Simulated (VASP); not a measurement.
OSZICAR of a VASP run on EuO (rock salt):

OSZICAR:
```
       N       E                     dE             d eps       ncg     rms          rms(c)
DAV:   1     0.822671353199E+02    0.82267E+02   -0.70203E+03   638   0.145E+03
DAV:   2    -0.350486204383E+02   -0.11732E+03   -0.11311E+03   933   0.367E+02
DAV:   3    -0.445486227709E+02   -0.95000E+01   -0.93379E+01   998   0.108E+02
DAV:   4    -0.447002347585E+02   -0.15161E+00   -0.15128E+00  1037   0.123E+01
DAV:   5    -0.447006945383E+02   -0.45978E-03   -0.45952E-03   946   0.617E-01    0.218E+01
DAV:   6    -0.399982965383E+02    0.47024E+01   -0.76078E+00   989   0.301E+01    0.181E+01
DAV:   7    -0.400448593732E+02   -0.46563E-01   -0.48564E-01   953   0.869E+00    0.108E+01
DAV:   8    -0.407731272938E+02   -0.72827E+00   -0.74445E-01   851   0.117E+01    0.142E+00
DAV:   9    -0.401289183455E+02    0.64421E+00   -0.31897E-01   968   0.854E+00    0.587E-01
DAV:  10    -0.402038391723E+02   -0.74921E-01   -0.12510E-01   962   0.395E+00    0.838E-01
DAV:  11    -0.401710410199E+02    0.32798E-01   -0.58045E-02   948   0.277E+00    0.327E-01
DAV:  12    -0.401663164894E+02    0.47245E-02   -0.78739E-03   937   0.107E+00    0.925E-02
DAV:  13    -0.401677161416E+02   -0.13997E-02   -0.78088E-04   810   0.421E-01    0.871E-02
DAV:  14    -0.401680546055E+02   -0.33846E-03   -0.13326E-04   963   0.127E-01    0.477E-02
DAV:  15    -0.401681386111E+02   -0.84006E-04   -0.15945E-04   845   0.130E-01    0.350E-03
DAV:  16    -0.401681439204E+02   -0.53093E-05   -0.99015E-06   847   0.402E-02    0.308E-03
DAV:  17    -0.401681440443E+02   -0.12395E-06   -0.20398E-07   763   0.512E-03    0.316E-03
DAV:  18    -0.401681444030E+02   -0.35869E-06   -0.18772E-08   382   0.222E-03    0.315E-03
DAV:  19    -0.401681461257E+02   -0.17227E-05   -0.11281E-07   496   0.499E-03    0.450E-03
DAV:  20    -0.401681464600E+02   -0.33427E-06   -0.22980E-07   756   0.699E-03    0.400E-03
DAV:  21    -0.401681464925E+02   -0.32584E-07   -0.18896E-08   373   0.148E-03
   1 F= -.38418602E+02 E0= -.38418602E+02  d E =-.384186E+02
```

**Question.** Which electronic solver shows in the log?

**Answer.** It is blocked Davidson (ALGO = Normal, or the opening steps of other solvers). The INCAR had ALGO = Normal.

**Question.** Can the final energy be trusted as converged?

**Answer.** The run converged. It stopped with EDIFF = 1E-7, NELM = 100, NSW = 40 and EDIFFG = -0.01 after 1 ionic step (r2SCAN meta-GGA, plane waves, VASP's PBE PAW potentials (set 64)). The 4f electrons are frozen in the core of the lanthanide potential, so 4f levels, which can set the real gap, and their magnetism are missing.

The compound is EuO in the rock salt structure. This run, like the relaxation before it, was under an external pressure of 10 GPa, so F in the last line is an enthalpy: it adds the pV term to the energy of the last electronic step.
